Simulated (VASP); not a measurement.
Data:

```xyz
2
Lattice="1.7917 -3.1033 0.0000 1.7917 3.1033 0.0000 0.0000 0.0000 5.6390" Properties=species:S:1:pos:R:3 pbc="T T T"
Tl     1.7917     1.0344     1.4097
Tl     1.7917    -1.0344     4.2292
```

The numbers are results of PBE GGA, VASP's PBE PAW potentials (set 64) (plane waves; VASP), not measurements. Numerical set-up: 480 eV cut-off, 12×12×6 Γ-centred mesh, first-order Methfessel-Paxton smearing of 0.10 eV, potentials Tl_d.

Each row applies one change to this cell, which was relaxed at other settings and keeps the small stress of the first row; at a fixed cut-off the stress holds a Pulay part, so it need not integrate to ΔE exactly. Stress is in GPa, positive when the cell is compressed.

| change | ΔE (meV/atom) | σxx | σyy | σzz | largest shear component, with its sign (GPa) | largest force (eV/Å) |
|---|---|---|---|---|---|---|
| none | 0.0 | 0.16 | 0.16 | -0.07 | 0.00 | 0.000 |
| biaxial strain of +3.0 % in the xy plane | ? | ? | ? | ? | ? | ? |
| atom 1 (Tl) moved by -0.150 Å along z | 14.7 | 0.32 | 0.32 | 0.31 | 0.00 | 0.393 |
| biaxial strain of +1.5 % in the yz plane, atoms free to relax until forces are within 0.01 eV/Å | ? | ? | ? | ? | ? | 0.010 |
| isotropic strain of +0.5 % | 0.2 | -0.22 | -0.22 | -0.50 | 0.00 | 0.000 |
| atom 2 (Tl) moved by -0.200 Å along x | 3.8 | 0.08 | 0.21 | 0.06 | 0.31 | 0.078 |
| atom 2 (Tl) moved by -0.075 Å along z | 3.6 | 0.21 | 0.21 | 0.03 | 0.00 | 0.195 |

### Question
Some entries are withheld; supply them.

### Answer

- biaxial strain of +3.0 % in the xy plane, ΔE (meV/atom): 7.4
- biaxial strain of +3.0 % in the xy plane, σxx: -1.39
- biaxial strain of +3.0 % in the xy plane, σyy: -1.39
- biaxial strain of +3.0 % in the xy plane, σzz: -0.92
- biaxial strain of +3.0 % in the xy plane, largest shear component, with its sign (GPa): 0.00
- biaxial strain of +3.0 % in the xy plane, largest force (eV/Å): 0.000
- biaxial strain of +1.5 % in the yz plane, ΔE (meV/atom): 2.2
- biaxial strain of +1.5 % in the yz plane, σxx: -0.36
- biaxial strain of +1.5 % in the yz plane, σyy: -0.63
- biaxial strain of +1.5 % in the yz plane, σzz: -1.08
- biaxial strain of +1.5 % in the yz plane, largest shear component, with its sign (GPa): 0.00

Failed runs are left out, and for metals the shear rows, which the mesh's noise covers.

The crystal is elemental Tl in the hcp structure.
